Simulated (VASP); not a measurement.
A cell of As (a7) near equilibrium:

```
As
1.0
    3.73005    -1.90983    -0.00269
    3.73005     1.90983    -0.00269
    2.75447     0.00000     3.15810
As
2
Cartesian
  2.31960   0.00000   0.71595
  7.89495   0.00000   2.43678
```

The numbers are results of PBE GGA, VASP's PBE PAW potentials (set 64) (plane waves; VASP 6.6.1), not measurements.

```json
[
 {"run": "as it is", "ΔE (meV/atom)": "0.0", "σxx": "0.07", "σyy": "-0.02", "σzz": "-0.01", "largest shear component, with its sign (GPa)": "0.03", "largest force (eV/Å)": "0.004"},
 {"run": "after one change", "ΔE (meV/atom)": "38.0", "σxx": "7.03", "σyy": "4.43", "σzz": "7.87", "largest shear component, with its sign (GPa)": "-2.52", "largest force (eV/Å)": "0.607"}
]
```
Stress is in GPa, positive when the cell is compressed.

What was changed between the two runs?
A) biaxial strain of +1.0 % in the xz plane
B) biaxial strain of +4.0 % in the yz plane with the ions relaxed
C) biaxial strain of +2.0 % in the xz plane
D) biaxial strain of -4.0 % in the xz plane

D, biaxial strain of -4.0 % in the xz plane

The compound is As in the a7 structure.
